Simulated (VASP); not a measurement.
These are LDA (Ceperley-Alder, Perdew-Zunger), VASP's LDA PAW potentials (set 64) (plane waves; VASP) values and carry that method's errors.

VASP input:

### KPOINTS
```
Automatic mesh
0
Gamma
10 10 9
0 0 0
```

### POSCAR
```
P
1.0
  1.6815036064  -4.7336042994   0.0000000000
  1.6815036064   4.7336042994   0.0000000000
  0.0000000000   0.0000000000   3.5827819139
P
4
Cart
  1.6815036064   3.6429934671   3.4093964786
  1.6815036064   1.0906108323   1.6180055217
  1.6815036064  -1.0906108323   1.9647763922
  1.6815036064  -3.6429934671   0.1733854353
```

### INCAR
```
! general
SYSTEM =P
PREC   =Accurate
ENCUT  =500   ! plane-wave cut-off (eV)
LREAL  =.False.
LASPH  =.True.

! electronic loop
EDIFF  =1E-6   ! SCF stop (eV)
NELM   =100   ! most electronic steps
ALGO   =Normal

! smearing
ISMEAR =1   ! Methfessel-Paxton
SIGMA  =0.1   ! width (eV)

! ions
IBRION =2   ! conjugate gradients
NSW    =40
ISIF   =3
EDIFFG =-0.02
PSTRESS=200

! output
LWAVE  =.False.
LCHARG =.False.
```

POTCAR, in this order: P (LDA.64 set). Program: vasp_std.

Energy and stress use the plane-wave basis of the starting cell.

### Question
Estimate the energy per atom (σ→0), volume per atom, band gap (on the k-mesh).

### Answer

energy per atom (σ→0): -5.822 eV/atom
band gap (on the k-mesh): none (metal, semimetal or under 0.01 eV)
volume per atom: 12.83 Å³/atom

OSZICAR:
```
...
DAV:   4    -0.232891503172E+02    0.22363E-06   -0.29650E-06  4638   0.123E-02
  18 F= -.16879458E+02 E0= -.16879597E+02  d E =-.206264E-03
       N       E                     dE             d eps       ncg     rms          rms(c)
DAV:   1    -0.232873806808E+02    0.17699E-02   -0.62002E-03  4694   0.493E-01    0.545E-02
DAV:   2    -0.232874057874E+02   -0.25107E-04   -0.34835E-04  5858   0.142E-01    0.131E-02
DAV:   3    -0.232874026846E+02    0.31028E-05   -0.65565E-06  5206   0.196E-02    0.709E-03
DAV:   4    -0.232874019062E+02    0.77848E-06   -0.23844E-06  4074   0.104E-02
  19 F= -.16879526E+02 E0= -.16879667E+02  d E =-.676208E-04
```

The material is phosphorus, started in the black structure. This run relaxes it under an external pressure of 20 GPa, where the stable phase is simple cubic, not black phosphorus. F and E0 in the log's ionic lines include the pressure–volume term; the energy per atom above doesn't. Symmetry was kept, so distortions that lower it aren't found.
